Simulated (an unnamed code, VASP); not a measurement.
# Tl2S in two plane-wave programs, part 2 of 2

One calculation is typed for both programs; each brings its own data sets. How far apart do they land? The cell is generated by rule, not measured, and may not be a known phase. The two relaxations start from unlike cells of this crystal (the structure described is the unnamed code's start), so only their ends are compared.

VASP 6.6.1 and the unnamed code.

So far: Set-up; VASP: relaxation of cell and atoms, PBEsol.

The structure was built from a prototype and need not be the compound's stable phase.

### Step 3. The unnamed code: relaxation of cell and atoms, PBEsol

Level of this step: the unnamed code beside VASP: Kohn-Sham DFT, plane waves, PBEsol (unnamed code).

The unnamed code runs on its default PAW (the set named soft_2) files.

Its own start cell and the same functional, mesh and smearing now go to the unnamed code, which takes its cutoff from its data sets.

Input file input.yaml:

```yaml
crystal:
  lattice:
    - [6.6368285313, 0.0, 0.0]
    - [0.0, 6.6368285313, 0.0]
    - [0.0, 0.0, 6.6368285313]
  atoms:
    - { symbol: S, position: [-0.0904046258, 0.0, 0.0] }
    - { symbol: S, position: [0.4095953742, 0.5, 0.5] }
    - { symbol: Tl, position: [0.2570906456, 0.2496495424, 0.2496495424] }
    - { symbol: Tl, position: [0.7570906456, 0.7496495424, 0.2503504576] }
    - { symbol: Tl, position: [0.7570906456, 0.2503504576, 0.7496495424] }
    - { symbol: Tl, position: [0.2570906456, 0.7503504576, 0.7503504576] }
kpoints:
  mp_grid: { grid: [6, 6, 6] }
hamiltonian:
  xc: pbesol
scf:
  occupations: { method: methfessel_paxton, width: 0.2 }
output:
  forces: true
  stress: true
  eigenvalues: true
relax:
  adjacent_minimum: "off"
  f_tol: 0.002
  max_steps: 120
  cell: { stress_tol: 0.03 }
```

Run with:

```
$ dft run input.yaml --threads 8 --pin off --max-ram 14336MiB --backend cpu --events-out ev --progress --plain --runs-dir out
```

Numbers of over 12 decimals in the logs are rounded to 6 here.

What it wrote:

```text
Engine: dft, aarch64-unknown-linux-gnu
Pseudopotentials: kind: paw
Pseudopotential: S, paw, valence charge 6, recommended cutoff 420 eV (normal), S.paw
Pseudopotential: Tl, paw, valence charge 13, recommended cutoff 420 eV (normal), Tl.paw
Functional definition: PBEsol
  exchange = pbesol_x
  correlation = pbesol_c
Crystal: 6 atoms, lattice volume = 292.336 Å³
Basis set: ecut = 420 eV, 5695 PW (Γ), exchange–correlation on 90×90×90 points (8 copies of the dense FFT grid, shifted against one another)
Bands: 39, of which v1, the nominal top of the filled ones, is band 32 counted from 1 (31 counted from 0)
Symmetry: 8 space group operations
Space group: P42nm (ITA 102), of the structure as read, at distance tolerance 6.6e-5 Å
k-points: 40 of 216 (time reversal used)
Non-local potential: S, projectors of the file, l = 0: 2, l = 1: 2, l = 2: 2
Non-local potential: Tl, projectors of the file, l = 0: 2, l = 1: 2, l = 2: 2, l = 3: 1
PAW form: soft (Blöchl's): semilocal exchange-correlation on the pseudo side does not see the compensation charge
PAW frozen core: S, regenerated for the run's functional, and the local potential with it (the file was generated under x = pbe(κ = 0.804, μ = 0.219515), c = pbe(β = 0.066725))
PAW frozen core: Tl, regenerated for the run's functional, and the local potential with it (the file was generated under x = pbe(κ = 0.804, μ = 0.219515), c = pbe(β = 0.066725))
PAW one-centre angular grid: S, 110 points (default); XC on 64 Gauss nodes
PAW one-centre angular grid: Tl, 590 points (default); XC on 64 Gauss nodes
Initial density: superposition of atomic densities (neutral atoms: chi_scale 0, normalization atom), corrected by the library's trained network
Initial wavefunctions: pseudopotential atomic-orbital guess
Functional: x = pbesol(κ = 0.804, μ = 0.123457), c = pbesol(β = 0.046)
SCF iter   1: F=—  HF=-46950.842460 eV  |F-HF|=—  |Δ(HF+E_count)|=         —  Δρ=3.21e-3  dr2=5.17e-2  ethr=1.77e-3  ⟨swp⟩=6.2  Hψ=5667  notcnv=0
preconditioner: auto → LDOS  [insulator: Δε(μ)=0.299 eV  Ē_g=10.769 eV  σ=0.200 eV  W_gap=0.61  n_scr=56 (ndim 8)  ℏωp=17.4 eV  f_vac=0.169  D(μ)=2.80/eV (n_scr^D=6)  ε∞_Penn≈3.6  β→1.0]
SCF iter   2: F=—  HF=-46950.847274 eV  |F-HF|=—  |Δ(HF+E_count)|=   4.81e-3  S|Δr|=    0.00e0  Δρ=1.26e-3  dr2=5.09e-3  ethr=8.07e-5  ⟨swp⟩=2.0  Hψ=3164  notcnv=0
SCF iter   3: F=—  HF=-46950.846706 eV  |F-HF|=—  |Δ(HF+E_count)|=   5.68e-4  S|Δr|=    0.00e0  Δρ=6.41e-4  dr2=1.68e-3  ethr=7.96e-6  ⟨swp⟩=2.0  Hψ=2762  notcnv=0
SCF iter   4: F=—  HF=-46950.846207 eV  |F-HF|=—  |Δ(HF+E_count)|=   4.99e-4  S|Δr|=    0.00e0  Δρ=2.11e-4  dr2=1.75e-4  ethr=2.62e-6  ⟨swp⟩=2.0  Hψ=2442  notcnv=0
SCF iter   5: F=—  HF=-46950.846152 eV  |F-HF|=—  |Δ(HF+E_count)|=   5.49e-5  S|Δr|=    0.00e0  Δρ=5.25e-5  dr2=1.18e-5  ethr=2.73e-7  ⟨swp⟩=2.0  Hψ=2762  notcnv=0
SCF iter   6: F=—  HF=-46950.846098 eV  |F-HF|=—  |Δ(HF+E_count)|=   5.38e-5  S|Δr|=    0.00e0  Δρ=8.50e-6  dr2=2.05e-7  ethr=1.84e-8  ⟨swp⟩=2.0  Hψ=2682  notcnv=0
SCF iter   7: F=-46950.846098 eV  HF=-46950.846098 eV  |F-HF|=1.29e-8  |Δ(HF+E_count)|=   7.09e-8  S|Δr|=    0.00e0  Δρ=2.44e-6  dr2=2.28e-8  ethr=1.56e-10  ⟨swp⟩=9.6  Hψ=7079  notcnv=0
SCF 1 converged in 7 iterations: F = -46950.846098 eV  dr2 = 2.28e-8
  greatest PAW one-centre occupation: 0.965 electrons in one spin orbital (limit 2), on the Tl atom at site 4 (counted from 0), in its partial waves of l = 2
relax step   1: F+E_penalty+E_count = -46950.84609799 eV  Δ(F+E_penalty+E_count) = +0.000e0 eV  max|allowed force component| = 4.066e-1 eV/Å  Δτ_max = 0.0000 Å  P = +0.904 GPa  Ω = 292.336 Å³  (7 SCF iters, dr2 threshold 1.00e-7 eV, accepted)
[...]
relax step  12: F+E_penalty+E_count = -46952.46706513 eV  Δ(F+E_penalty+E_count) = -1.753e-3 eV  max|allowed force component| = 3.965e-3 eV/Å  Δτ_max = 0.0133 Å  P = +0.005 GPa  Ω = 213.171 Å³  energy of the carried Pulay correction = +1.047e-2 eV  (5 SCF iters, dr2 threshold 6.47e-8 eV, accepted)
[...]
relax step  13: F+E_penalty+E_count = -46952.46708382 eV  Δ(F+E_penalty+E_count) = -1.869e-5 eV  max|allowed force component| = 1.627e-4 eV/Å  Δτ_max = 0.0021 Å  P = +0.000 GPa  Ω = 213.216 Å³  energy of the carried Pulay correction = +1.046e-2 eV  (5 SCF iters, dr2 threshold 9.83e-10 eV, accepted)
[...]
relax step  14: F+E_penalty+E_count = -46952.46364869 eV  Δ(F+E_penalty+E_count) = +3.435e-3 eV  max|allowed force component| = 1.317e-4 eV/Å  Δτ_max = 0.0000 Å  P = -0.016 GPa  Ω = 213.216 Å³  stress off target by 2.16e-2 GPa  SCF on the basis re-selected at this cell (its energy is not comparable with the rows above)  (6 SCF iters)
basis re-selected at this cell: Δ(F+E_penalty+E_count) = +3.435e-3 eV, ΔP = -0.017 GPa vs the last step (what re-selecting the basis moved, of the pressure what is left beyond the Pulay correction that the steps carried, after the strain that the cell walked since its last selection, with what the two solves' SCF thresholds leave and, on support functions, any second-order correction that the steps lacked; it is no measure of the basis error at this ecutwfc). The dense FFT grid was sized anew with the basis: this SCF ran on 36×45×45 points, the steps before it on 45×45×45, so part of this shift can come from that change (see relax.cell in the input reference). [rest of the remark cut]
SCF converged after 6 iterations
Stability not checked: this state was not tested for a lower state beside it, because cold or Methfessel-Paxton smearing, or corrected tetrahedra, fill the levels in a way that the test cannot read (fill_not_monotonic; see scf.lower_state_search)
Free energy (F): -46952.463649 eV
Harris-Foulkes:  -46952.463649 eV  (|F-HF|=2.91e-11)
Internal energy: -46952.465997 eV  (E = F + TS)
E sigma→0 (E₀):  -46952.464236 eV
Entropy (-TS):   0.002348 eV (0.391 meV/atom)
Fermi energy:    5.683496 eV
--- Per-component energies (eV) ---
  E_band       = -203.738441
  E_kinetic    = 1539.009047
  E_local      = -4892.896615  (includes V_loc(G=0)·N_el)
  E_nonlocal   = 1336.515654
  E_hartree    = 1824.393306
  E_xc         = -1106.086587
  E_vxc        = -740.701826  (∫ρ·V_xc dr)
  E_paw        = -41231.850471  (= ΣΔE_a)
  E_vpaw       = -1094.451412  (= ΣTr[D̂ρ^β])
  E_aug_tail   = 0.000138  (compensation charges beyond the density's cutoff)
  E_ewald      = -4421.827428
  E_core_change = 0.276959  (= ΣΔE_core)
  E_smearing   = 0.002348  (= −TS)
  E_closure    = 0.000000  (closes the sum)
  Σ components = -46952.463649   (vs F -46952.463649, Δ=0.00e0)
--- Forces (eV/Å), atoms counted from 1 ---
  atom   1  S      0.00002397    -0.00000000     0.00000000
  atom   2  S      0.00002397    -0.00000000    -0.00000000
  atom   3  Tl    -0.00001195    -0.00013167    -0.00013167
  atom   4  Tl    -0.00001195    -0.00013167     0.00013167
  atom   5  Tl    -0.00001195     0.00013167    -0.00013167
  atom   6  Tl    -0.00001195     0.00013167     0.00013167
  max |Σ_I F_I| component: 1.35e-7 eV/Å
--- Stress (GPa, compression-positive) ---
       -0.021572      -0.000000      -0.000000
       -0.000000      -0.013702       0.000000
       -0.000000       0.000000      -0.013702
  P = ⅓ Tr σ = -0.0163 GPa (-0.163 kbar)
--- Band table (eV; the first three rows and the last of 40) ---
  k-point 0: bands = [... 28 lower, 3.1621, 3.5367, 4.8937, 5.6838, 5.6838, 6.7498, 7.3850, 8.4264, ... 3 higher]
  k-point 1: bands = [... 28 lower, 3.2036, 3.4607, 5.1032, 5.3392, 5.3739, 7.3002, 7.5742, 8.4204, ... 3 higher]
  k-point 2: bands = [... 28 lower, 3.2596, 3.2922, 4.8991, 4.9113, 5.6974, 7.2187, 8.1398, 8.4750, ... 3 higher]
  k-point 39: bands = [... 28 lower, 4.3763, 4.3763, 4.5076, 4.5076, 6.3958, 6.3958, 7.7186, 7.7187, ... 3 higher]
--- Relaxed structure (13 steps of the walk, 13 accepted, 1 SCFs on fresh bases) ---
  F+E_penalty+E_count = -46952.46364869 eV   max|allowed force component| = 1.317e-4 eV/Å   (the final SCF, on the basis selected at the relaxed cell)
  cell:  # Å, volume = 213.2163 Å³
    - [4.957962, 0, 0.0]
    - [0, 6.557807, 0]
    - [0.0, 0, 6.557807]
  atoms:
    - { symbol: S, position: [-0.192076, 2.4830945901432877e-18, 6.970090077595151e-19] }
    - { symbol: S, position: [0.307924, 0.500000, 0.500000] }
    - { symbol: Tl, position: [0.307926, 0.187130, 0.187130] }
    - { symbol: Tl, position: [0.807926, 0.687130, 0.312870] }
    - { symbol: Tl, position: [0.807926, 0.312870, 0.687130] }
    - { symbol: Tl, position: [0.307926, 0.812870, 0.812870] }
```

It took 2 min on 8 threads of Arm Neoverse N1, shared host; peak memory 1 GiB.

### Step 4. Differences

Known differences besides the potentials themselves: the cutoff is 420 eV in the unnamed code and 500 eV in VASP; the unnamed code makes its cores anew for this functional, VASP keeps those of its PBE data sets; the unnamed code adds a Pulay correction to the stress that steers its cell, VASP none. Total energies have different zeros and are not compared.

Compared:

```
                                         quantity  unnamed   VASP  difference
                                      volume (Å³)  213.22  212.16     +0.50 %
edge a after relaxation, in the typed setting (Å)   4.958   4.989     -0.61 %
edge b after relaxation, in the typed setting (Å)   6.558   6.521     +0.56 %
```

### Step 5. Summary of results

```
difference in edge a after relaxation, in the typed setting (relaxation of cell and atoms, PBEsol) : -0.61 %
```

The difference in edge a after relaxation, in the typed setting is -0.61 % (relaxation of cell and atoms, PBEsol), within the 1.2 % picked in this series as the mark of a large difference, as far as the stopping tolerances let one tell. Such differences can come from data sets, numerical settings and the points named under the comparisons, not from the functional's error against experiment.

[Lines on the potential files, build, host, timing and source positions are cut from VASP's logs without a mark.]

[Logs are printed without paths, hosts, clocks, repeated set-up lines and the standing remarks that a program may print on its own settings, such as how far it seeks lower states.]

[Hosts, paths, dates, database ids (printed as entryN), source tags and the programs' standing remarks are cut or masked in the printed files.]

[VASP runs that did not converge can be left out without a line of their own.]
